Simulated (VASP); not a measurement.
Consider the following.

```yaml
crystal:
  lattice:
    - [5.71098, 0.00000, 0.00000]
    - [0.00000, 5.71098, 0.00000]
    - [0.00000, 0.00000, 5.71098]
  atoms:
    - { symbol: Cs, position: [0.00000, 0.00000, 0.00000] }
    - { symbol: Pb, position: [0.50000, 0.50000, 0.50000] }
    - { symbol: Cl, position: [0.50000, 0.00000, 0.50000] }
    - { symbol: Cl, position: [0.00000, 0.50000, 0.50000] }
    - { symbol: Cl, position: [0.50000, 0.50000, 0.00000] }
```

Level of theory: PBE GGA, VASP's PBE PAW potentials (set 64) (plane waves; VASP 6.6.1). Settings: 300 eV cut-off, 5×5×5 Γ-centred mesh, Fermi-Dirac smearing of 0.020 eV, potentials Cs_sv Pb_d Cl.

Q: Give the electronic dielectric tensor ε∞ (DFPT, local fields included).

A: 
```
3.54  0.00  0.00
0.00  3.54  0.00
0.00  0.00  3.54
```

Q: Give the Born effective charges.

A: 
| atom | Z*xx | Z*yy | Z*zz | mean |
|---|---|---|---|---|
| Cs1 | 1.27 | 1.27 | 1.27 | 1.27 |
| Pb2 | 3.85 | 3.85 | 3.85 | 3.85 |
| Cl3 | -0.79 | -3.54 | -0.79 | -1.71 |
| Cl4 | -3.54 | -0.79 | -0.79 | -1.71 |
| Cl5 | -0.79 | -0.79 | -3.54 | -1.71 |

Q: And the static tensor with the ions free?

A: 
```
71.9  0.00  0.00
0.00  71.9  0.00
0.00  0.00  71.9
```

Q: Which frequencies do the optical Γ-point modes have (no LO-TO splitting)?

A: 13 (×3), 39 (×3), 58 (×3), 122 (×3) cm⁻¹.

The structure is CsPbCl3 held in the ideal cubic perovskite form (Pm-3m), its high-temperature phase. On cooling the octahedra tilt, which Γ-point modes of this five-atom cell can't show. The large static tensor rests on the soft 13 cm⁻¹ mode, so it is sensitive to the lattice constant. The cell was not relaxed at this level. The run is one of a series of settings (EDIFF = 1E-8, IBRION = 8, LEPSILON = .TRUE., NSW = 1 against the base run), some of them coarse on purpose.
